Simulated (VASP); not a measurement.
# TaO (R-3m) in VASP: relaxation of cell and atoms with PBE

Aim: the relaxation of cell and atoms of TaO with PBE.

Everything below comes from runs of VASP 6.6.1. Logs are shortened: lines on timing, memory, paths and dates and some standing lists are left out, and cuts for length are marked.

**1. The cell of the first run**

The structure is trigonal, space group R-3m (No. 166). Conventional cell: a = 2.821 Å, b = 2.821 Å, c = 9.759 Å, α = 90.00°, β = 90.00°, γ = 120.00°. Ta (site symmetry -3m) has 6 O at 2.30 Å and 6 Ta at 2.82 Å within 3.0 Å. Within 3.0 Å of O (site symmetry -3m) lie 6 Ta at 2.30 Å and 6 O at 2.82 Å.

**2. Relaxation of cell and atoms, PBE**

INCAR reads:

```
PREC = Accurate
ENCUT = 600
EDIFF = 1E-7
ISMEAR = 0
SIGMA = 0.1
LREAL = F
LASPH = T
NELM = 100
ALGO = Normal
ISIF = 3
LWAVE = F
LCHARG = F
GGA = PE
IBRION = 2
NSW = 100
EDIFFG = -0.005
```

KPOINTS reads:

```
Automatic mesh
0
Gamma
  15 15 4
```

POSCAR reads:

```
TaO
1.0
    2.8205688510      0.0000000000      0.0000000000
   -1.4102844255      2.4426842781      0.0000000000
    0.0000000000      0.0000000000      9.7590679379
Ta O
3 3
Direct
    0.0000000000      0.0000000000      0.0000000000
    0.3333333333      0.6666666667      0.3333333333
    0.6666666667      0.3333333333      0.6666666667
    0.6666666667      0.3333333333      0.1666666667
    0.0000000000      0.0000000000      0.5000000000
    0.3333333333      0.6666666667      0.8333333333
```

Potentials or basis: VASP PAW PBE potentials, release 64 (Ta_pv, O).

Command:

```console
> cat potpaw_PBE.64/Ta_pv/POTCAR potpaw_PBE.64/O/POTCAR > POTCAR
> mpirun -np 1 vasp_std > vasp.out
```

OUTCAR:

```text
PREC = Accurate
   ENCUT = 600
   EDIFF = 1E-7
   ISMEAR = 0
   LREAL = F
   LASPH = T
   NELM = 100
   ISIF = 3
   GGA = PE
   IBRION = 2
   NSW = 100
   EDIFFG = -0.005

 ion  position               nearest neighbor table
   1  0.000  0.000  0.000-   4 2.30   6 2.30   4 2.30   6 2.30   4 2.30   6 2.30
   2  0.333  0.667  0.333-   4 2.30   4 2.30   4 2.30   5 2.30   5 2.30   5 2.30
   3  0.667  0.333  0.667-   6 2.30   6 2.30   6 2.30   5 2.30   5 2.30   5 2.30
   4  0.667  0.333  0.167-   2 2.30   2 2.30   2 2.30   1 2.30   1 2.30   1 2.30
   5  0.000  0.000  0.500-   2 2.30   3 2.30   3 2.30   2 2.30   3 2.30   2 2.30
   6  0.333  0.667  0.833-   3 2.30   3 2.30   3 2.30   1 2.30   1 2.30   1 2.30

  LATTYP: Found a hexagonal cell.
 ALAT       =     2.8205688510
 C/A-ratio  =     3.4599644446

  Lattice vectors:

 A1 = (   2.8205688510,   0.0000000000,   0.0000000000)
 A2 = (  -1.4102844255,   2.4426842781,   0.0000000000)
 A3 = (   0.0000000000,   0.0000000000,   9.7590679379)

Analysis of symmetry for initial positions (statically):
=====================================================================
 Subroutine PRICEL returns following result:

  LATTYP: Found a trigonal (rhomboedric) cell.
 ALAT       =     3.6378600688
 COS(alpha) =     0.6994259829

  Lattice vectors:

 A1 = (   1.4102844254,  -0.8142280926,   3.2530226456)
 A2 = (  -0.0000000001,   1.6284561855,   3.2530226456)
 A3 = (  -1.4102844252,  -0.8142280929,   3.2530226466)

   3 primitive cells build up your supercell.

 Routine SETGRP: Setting up the symmetry group for a
 hexagonal supercell.

 Subroutine GETGRP returns: Found 12 space group operations
 (whereof 12 operations were pure point group operations)
 out of a pool of 24 trial point group operations.

The static configuration has the point symmetry D_3d.

Analysis of symmetry for dynamics (positions and initial velocities):
=====================================================================
 Subroutine PRICEL returns following result:

  LATTYP: Found a trigonal (rhomboedric) cell.
 ALAT       =     3.6378600688
 COS(alpha) =     0.6994259829

  Lattice vectors:

 A1 = (   1.4102844254,  -0.8142280926,   3.2530226456)
 A2 = (  -0.0000000001,   1.6284561855,   3.2530226456)
 A3 = (  -1.4102844252,  -0.8142280929,   3.2530226466)

   3 primitive cells build up your supercell.

 Routine SETGRP: Setting up the symmetry group for a
 hexagonal supercell.

 Subroutine GETGRP returns: Found 12 space group operations
 (whereof 12 operations were pure point group operations)
 out of a pool of 24 trial point group operations.

The dynamic configuration has the point symmetry D_3d.

 Subroutine INISYM returns: Found 12 space group operations
 (whereof 12 operations are pure point group operations),
 and found     3 'primitive' translations

----------------------------------------------------------------------------------------

                                     Primitive cell

  volume of cell :      22.4125

  direct lattice vectors                    reciprocal lattice vectors
     1.410284425 -0.814228093  3.253022646     0.354538412 -0.204692847  0.102468802
    -0.000000000  1.628456185  3.253022646     0.000000000  0.409385695  0.102468802
    -1.410284425 -0.814228093  3.253022647    -0.354538412 -0.204692847  0.102468802

  length of vectors
     3.637860069  3.637860069  3.637860070     0.422014813  0.422014813  0.422014813

  position of ions in fractional coordinates (direct lattice)
     0.000000000  0.000000000  0.000000000
     0.500000000  0.500000000  0.500000000

  ion indices of the primitive-cell ions
   primitive index   ion index
                 1           1
                 2           4

----------------------------------------------------------------------------------------

 KPOINTS: Automatic mesh

Automatic generation of k-mesh.
 Grid dimensions read from file:
 generate k-points for:   15   15    4

 Generating k-lattice:

  Cartesian coordinates                     Fractional coordinates (reciprocal lattice)
     0.023635894  0.013646190  0.000000000     0.066666667  0.000000000  0.000000000
     0.000000000  0.027292380  0.000000000     0.000000000  0.066666667  0.000000000
     0.000000000  0.000000000  0.025617200     0.000000000  0.000000000  0.250000000

  Length of vectors
     0.027292380  0.027292380  0.025617200

  Shift w.r.t. Gamma in fractional coordinates (k-lattice)
     0.000000000  0.000000000  0.000000000

 Subroutine IBZKPT returns following result:
 ===========================================

 Found    100 irreducible k-points:

 Following reciprocal coordinates:
            Coordinates               Weight
  0.000000  0.000000  0.000000      1.000000
  0.066667  0.000000  0.000000      6.000000
  0.133333 -0.000000  0.000000      6.000000
  0.200000 -0.000000  0.000000      6.000000
  0.266667 -0.000000  0.000000      6.000000
  0.333333 -0.000000  0.000000      6.000000
[... 16 lines left out ...]
  0.333333  0.200000  0.000000     12.000000
  0.400000  0.200000  0.000000      6.000000
 [... further k-points ...]
   k-points           NKPTS =    100   k-points in BZ     NKDIM =    100   number of bands    NBANDS=     30
   number of dos      NEDOS =    301   number of ions     NIONS =      6
   total plane-waves  NPLWV =  46080
   dimension x,y,z NGX =    24 NGY =   24 NGZ =   80
   dimension x,y,z NGXF=    48 NGYF=   48 NGZF=  160
   ions per type =               3   3
   NGX,Y,Z   is equivalent  to a cutoff of  14.15, 14.15, 13.63 a.u.
   NGXF,Y,Z  is equivalent  to a cutoff of  28.29, 28.29, 27.26 a.u.
 SYSTEM =  unknown system
   PREC   = accura    normal or accurate (medium, high low for compatibility)
   ISTART =      0    job   : 0-new  1-cont  2-samecut
   ICHARG =      2    charge: 1-file 2-atom 10-const
   ISPIN  =      1    spin polarized calculation?
   LNONCOLLINEAR =      F non collinear calculations
   LSORBIT =      F    spin-orbit coupling
   LASPH  =      T    aspherical Exc in radial PAW
   ENCUT  =  600.0 eV  44.10 Ry    6.64 a.u.   5.63  5.63 19.49*2*pi/ulx,y,z
   NELM   =    100;   NELMIN=  2; NELMDL= -5     # of ELM steps
   EDIFF  = 0.1E-06   stopping-criterion for ELM
   LREAL  =      F    real-space projection
   EDIFFG = -.5E-02   stopping-criterion for IOM
   NSW    =    100    number of steps for IOM
   IBRION =      2    ionic relax: 0-MD 1-quasi-New 2-CG
   NFREE  =      1    steps in history (QN), initial steepest desc. (CG)
   ISIF   =      3    stress and relaxation
   ISYM   =      2    0-nonsym 1-usesym 2-fastsym
   POTIM  = 0.5000    time-step for ionic-motion
   TEBEG  =    0.0;   TEEND  =   0.0 temperature during run
   PSTRESS=    0.0 pullay stress
   NELECT =      51.0000    total number of electrons
   NUPDOWN=      -1.0000    fix difference up-down
   EMIN   =  10.00;   EMAX   =-10.00  energy-range for DOS
   EFERMI =   0.00;   METHOD = LEGACY
   ISMEAR =     0;   SIGMA  =   0.10  broadening in eV -4-tet -1-fermi 0-gaus
   EFERMI_NEDOS =   21; number of points for ismear=-14 and -15
   IALGO  =     38    algorithm
   IMIX   =      4    mixing-type and parameters
     AMIX     =   0.40;   BMIX     =  1.00
     AMIX_MAG =   1.60;   BMIX_MAG =  1.00
  volume/ion in A,a.u.               =      11.21        75.62
  Fermi-wavevector in a.u.,A,eV,Ry     =   1.493003  2.821367 30.328186  2.229059
  Thomas-Fermi vector in A             =   2.605459
   LORBIT       =      0    0 simple, 1 ext, 2 COOP (PROOUT), +10 PAW based schemes
   GGA     = PE    functional components
   LHFCALC =     F    Hartree Fock is set to
   AEXX    =    0.0000 exact exchange contribution
   IVDW    =     0    specifies the selected vdW correction
   LEPSILON=     F    determine dielectric tensor
   LRPA    =     F    only Hartree local field effects (RPA)
 conjugate gradient relaxation of ions
 non-spin polarized calculation
 Gauss-broadening in eV      SIGMA  =   0.10
  energy-cutoff  :      600.00
  volume of cell :       67.24
 maximum number of plane-waves:      2274
 NGX is ok and might be reduce to    24
   NGX = 11   NGY = 11   NGZ = 39

--------------------------------------- Ionic step        1  -------------------------------------------

 number of electron      51.0000011 magnetization

 Free energy of the ion-electron system (eV)
  ---------------------------------------------------
  ext. energy  EPLUGINS =         0.00000000
  ---------------------------------------------------
  free energy    TOTEN  =       -58.02527081 eV

  energy without entropy =      -58.01338650  energy(sigma->0) =      -58.01932865

------------------------ aborting loop because EDIFF is reached ----------------------------------------

  FORCE on cell =-STRESS in cart. coord.  units (eV):
  Direction    XX          YY          ZZ          XY          YZ          ZX
  --------------------------------------------------------------------------------------
  -------------------------------------------------------------------------------------
  Total        0.8722909      0.8722909      0.0750421      0.0000000      0.0000000      0.0000000
  in kB       20.7854554     20.7854554      1.7881472      0.0000000      0.0000000      0.0000000
  external PRESSURE =      14.4530193 kB  Pullay stress =       0.0000000 kB

 VOLUME and BASIS-vectors are now :
 -----------------------------------------------------------------------------
  energy-cutoff  :      600.00
  volume of cell :       67.24
      direct lattice vectors                 reciprocal lattice vectors
     2.820568851  0.000000000  0.000000000     0.354538412  0.204692847  0.000000000
    -1.410284425  2.442684278  0.000000000     0.000000000  0.409385695  0.000000000
     0.000000000  0.000000000  9.759067938     0.000000000  0.000000000  0.102468802
[... 121 lines left out ...]
 POSITION                                       TOTAL-FORCE (eV/Angst)
 -----------------------------------------------------------------------------------
      1.41429      2.44962      0.00000         0.000000      0.000000      0.000000
     -0.00000      1.63308      3.25095         0.000000      0.000000      0.000000
      1.41429      0.81654      6.50190         0.000000      0.000000     -0.000000
      1.41429      0.81654      1.62548        -0.000000     -0.000000     -0.000000
     -0.00000      0.00000      4.87643        -0.000000     -0.000000      0.000000
     -0.00000      1.63308      8.12738         0.000000      0.000000      0.000000
 -----------------------------------------------------------------------------------
    total drift:                               -0.000000     -0.000000     -0.000000

  FREE ENERGIE OF THE ION-ELECTRON SYSTEM (eV)
  ---------------------------------------------------
  free  energy   TOTEN  =       -58.0276695158 eV

  energy  without entropy=      -58.0155394635  energy(sigma->0) =      -58.02160449

--------------------------------------- Ionic step        5  -------------------------------------------

 number of electron      51.0000009 magnetization

 Free energy of the ion-electron system (eV)
  ---------------------------------------------------
  ext. energy  EPLUGINS =         0.00000000
  ---------------------------------------------------
  free energy    TOTEN  =       -58.02767995 eV

  energy without entropy =      -58.01556141  energy(sigma->0) =      -58.02162068

 E-fermi :   8.4350     XC(G=0): -13.0178

 val. band max:        8.4342898250   @ k =   0.0667   0.0000   0.2500
 cond. band min:       8.4390477242   @ k =   0.3333   0.2667   0.2500
 fundamental gap:      0.0047578991
 Fermi energy:         8.4349844112

 k-point     1 :       0.0000    0.0000    0.0000
  band No.  band energies     occupation
      1     -27.8058      2.00000
      2     -27.8058      2.00000
      3     -27.5837      2.00000
      4     -26.4996      2.00000
      5     -26.4996      2.00000
      6     -26.4996      2.00000
[... 781 lines left out ...]
     29      10.6009      0.00000
     30      10.6009      0.00000

 [... further k-points ...]
[... 5 lines left out ...]
  --------------------------------------------------------------------------------------
  -------------------------------------------------------------------------------------
  Total       -0.0017925     -0.0017925     -0.0026728     -0.0000000     -0.0000000      0.0000000
  in kB       -0.0424893     -0.0424893     -0.0633534     -0.0000000     -0.0000000      0.0000000
  external PRESSURE =      -0.0494440 kB  Pullay stress =       0.0000000 kB

 VOLUME and BASIS-vectors are now :
 -----------------------------------------------------------------------------
  energy-cutoff  :      600.00
  volume of cell :       67.59
      direct lattice vectors                 reciprocal lattice vectors
     2.828474732 -0.000000000  0.000000000     0.353547440  0.204120710 -0.000000000
    -1.414237366  2.449530972  0.000000000     0.000000000  0.408241419 -0.000000000
     0.000000000  0.000000000  9.755865985    -0.000000000 -0.000000000  0.102502433

 POSITION                                       TOTAL-FORCE (eV/Angst)
 -----------------------------------------------------------------------------------
      0.00000      0.00000      0.00000         0.000000     -0.000000     -0.000000
     -0.00000      1.63302      3.25196        -0.000000     -0.000000     -0.000000
      1.41424      0.81651      6.50391         0.000000     -0.000000      0.000000
      1.41424      0.81651      1.62598         0.000000      0.000000     -0.000000
     -0.00000      0.00000      4.87793         0.000000      0.000000     -0.000000
     -0.00000      1.63302      8.12989        -0.000000     -0.000000     -0.000000
 -----------------------------------------------------------------------------------
    total drift:                               -0.000000      0.000000     -0.000000

  FREE ENERGIE OF THE ION-ELECTRON SYSTEM (eV)
  ---------------------------------------------------
  free  energy   TOTEN  =       -58.0276799533 eV

  energy  without entropy=      -58.0155614055  energy(sigma->0) =      -58.02162068

 reached required accuracy - stopping structural energy minimisation
```

Wall time 5.8 min (1 thread of Intel Xeon 6975P-C (Granite Rapids), shared host); peak memory 0.36 GiB.

What came out:

- Free energy: -58.0277 eV
- Relaxed volume: 11.27 Å³/atom
- Relaxed cell: a = 2.828 Å, b = 2.828 Å, c = 9.756 Å, α = 90.00°, β = 90.00°, γ = 120.00°
- Space group after relaxing (to 0.1 Å): R-3m (No. 166)
- Energy gained by relaxing: 0.4 meV/atom
- Ionic steps: 5
- Pressure after relaxing: 0.0 GPa
- Band gap on the k mesh: zero (an odd number of electrons rules out a gap without spin polarisation)

The path:
```tsv
step	energy change (eV)	largest force (eV/Å)	pressure (GPa)	volume (Å³)
1	0.0000	0.0000	1.45	67.24
2	0.0034	0.0000	-2.41	68.23
3	-0.0024	0.0000	-0.09	67.62
4	-0.0024	0.0000	0.05	67.58
5	-0.0024	0.0000	0.00	67.59
```

Final structure:
```xyz
6
Lattice="2.8285 0.0000 0.0000 -1.4142 2.4495 0.0000 0.0000 0.0000 9.7559" Properties=species:S:1:pos:R:3 pbc="T T T"
Ta    0.0000    0.0000    0.0000
Ta    0.0000    1.6330    3.2520
Ta    1.4142    0.8165    6.5039
O     1.4142    0.8165    1.6260
O     0.0000    0.0000    4.8779
O     0.0000    1.6330    8.1299
```

Caveat: spin-orbit coupling is left out, which moves the levels of the heavy elements; an odd number of electrons without spin polarisation forces a metal; a magnetic or distorted state may lie lower.
